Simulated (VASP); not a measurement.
# Si (a cell with a defect): single point with PBE

The system is Si (a cell with a defect).

```
CELL_PARAMETERS angstrom
0.00000 5.43000 5.43000
5.43000 0.00000 5.43000
5.43000 5.43000 0.00000
ATOMIC_POSITIONS crystal
Si 0.99660 0.99691 0.00297
Si 0.12239 0.12289 0.13159
Si 0.99888 0.00042 0.50005
Si 0.12223 0.12292 0.62264
Si 0.99665 0.50325 0.00296
Si 0.12622 0.62459 0.12437
Si 0.99651 0.50328 0.49666
Si 0.12227 0.63197 0.62262
Si 0.50267 0.99695 0.00325
Si 0.62426 0.12632 0.12454
Si 0.50250 0.99701 0.49686
Si 0.63039 0.12319 0.62303
Si 0.49991 0.50002 0.99992
Si 0.62430 0.62469 0.12454
Si 0.50256 0.50342 0.49684
Si 0.62419 0.62470 0.62623
Si 0.24887 0.25042 0.75006
```

```json
{"Program": "VASP 6.6.1", "Task": "single point", "Functional": "PBE", "Potentials or basis": "VASP PAW PBE potentials, release 64 (Si)", "Cutoff": "520 eV", "k mesh": "2 × 2 × 2", "Occupations": "fermi-dirac, width 0.05 eV", "Spin": "no spin polarisation", "Dipole correction": "no", "Further INCAR settings": "LREAL = Auto; ALGO = Normal; EDIFF = 1e-07; NBANDS = 48"}
```

```json
{
  "Pressure": "5.3 GPa",
  "Largest force": "0.025 eV/Å",
  "Band gap on the k mesh": "zero (bands 34 and 35 overlap by 0.25 eV)"
}
```

Forces on the atoms (eV/Å):
```
Si   0.003  0.000  0.014
Si   0.002  0.002 -0.002
Si   0.000 -0.001  0.000
Si  -0.001 -0.001  0.000
Si  -0.014 -0.002 -0.002
Si  -0.010  0.010  0.010
Si   0.002  0.017  0.000
Si   0.000 -0.001  0.001
Si   0.000 -0.025 -0.002
Si   0.012 -0.008  0.014
Si   0.018  0.000  0.001
Si  -0.009  0.008  0.008
Si   0.001 -0.001 -0.001
Si  -0.014 -0.009 -0.012
Si   0.000 -0.001 -0.020
Si   0.011  0.013 -0.010
Si   0.000  0.000  0.000
```

Levels at points of the mesh, in eV from the Fermi level:
| k point | band 32 | band 33 | band 34 | band 35 | band 36 | band 37 |
| --- | --- | --- | --- | --- | --- | --- |
| (0.00, 0.00, 0.00) | -0.79 | -0.79 | -0.21 | -0.21 | -0.20 | 0.11 |
| (0.50, 0.00, 0.00) | -1.40 | -1.40 | -0.32 | 0.56 | 0.56 | 0.93 |
| (0.00, 0.50, 0.00) | -1.40 | -1.40 | -0.32 | 0.56 | 0.57 | 0.93 |
| (0.00, 0.00, 0.50) | -1.40 | -1.40 | -0.32 | 0.56 | 0.57 | 0.93 |
| (0.50, 0.50, 0.50) | -1.40 | -1.40 | -0.32 | 0.56 | 0.57 | 0.93 |
| (0.50, 0.50, 0.00) | -1.86 | -0.96 | 0.04 | 0.75 | 1.05 | 1.06 |
| (0.00, 0.50, 0.50) | -1.86 | -0.97 | 0.04 | 0.75 | 1.05 | 1.05 |
| (0.50, 0.00, 0.50) | -1.86 | -0.96 | 0.04 | 0.75 | 1.05 | 1.06 |

It took 3 min on 1 thread of Intel(R) Xeon(R) Platinum 8488C (Sapphire Rapids), on a shared host, peak memory 0.45 GiB.

Caveat: the k points lie up to 0.50 Å⁻¹ apart, too coarse for converged energies and pressures of a metal.
